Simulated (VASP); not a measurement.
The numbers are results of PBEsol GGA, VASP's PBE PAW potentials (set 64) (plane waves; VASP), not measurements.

VASP ran on this input.

KPOINTS:
```
Automatic mesh
0
Gamma
8 8 8
0 0 0
```

### INCAR
```
LMAXMIX = 4   ! l cut-off of mixed one-centre charges
PREC = Accurate
ENCUT = 480   ! plane-wave cut-off (eV)
LCHARG = .FALSE.
GGA = PS   ! PBEsol
SYSTEM = AlSb
ISMEAR = 0   ! Gaussian
SIGMA = 0.05
ALGO = Normal   ! blocked Davidson
LASPH = .TRUE.   ! aspherical one-centre terms
LWAVE = .FALSE.
EDIFF = 1E-7
ISIF = 2   ! forces and stress, cell fixed
LREAL = .FALSE.
NELM = 100   ! most electronic steps
```

**POSCAR**
```
AlSb
1
    0.0000000000     3.1458926371     3.0842084677
    3.1458926371     0.0000000000     3.0842084677
    3.1458926371     3.1458926371     0.0000000000
Al Sb
1 1
Direct
  0.0000000000   0.0000000000   0.0000000000
  0.2500000000   0.2500000000   0.2500000000
```

POTCAR, in this order: Al Sb (PBE.64 set). Program: vasp_std.

Unless said otherwise, spin-orbit coupling is left out, though it shifts the bands of the heavy elements here.

Problem. Estimate the energy per atom (σ→0), pressure, band gap (on the k-mesh).

Solution. 
```
Item                               Value
------------------------  --------------
energy per atom (σ→0)     -4.425 eV/atom
band gap (on the k-mesh)         1.08 eV
pressure                       -1.95 GPa
```

OSZICAR:
```
...
DAV:   6    -0.888088811600E+01    0.86397E-01   -0.11279E-01  1048   0.151E+00    0.193E+00
DAV:   7    -0.885070061512E+01    0.30188E-01   -0.94180E-02  1128   0.151E+00    0.440E-01
DAV:   8    -0.885041710044E+01    0.28351E-03   -0.65874E-03   968   0.467E-01    0.962E-02
DAV:   9    -0.885055366708E+01   -0.13657E-03   -0.34152E-04  1304   0.131E-01    0.192E-02
DAV:  10    -0.885057249058E+01   -0.18823E-04   -0.13438E-05  1264   0.234E-02    0.109E-02
DAV:  11    -0.885058456472E+01   -0.12074E-04   -0.15855E-05  1088   0.272E-02    0.451E-03
DAV:  12    -0.885058462781E+01   -0.63087E-07   -0.43113E-07  1304   0.395E-03
   1 F= -.88505846E+01 E0= -.88505846E+01  d E =-.140865E-11
```

The compound is AlSb in the zinc blende structure. This cell was strained or had an atom moved on purpose.
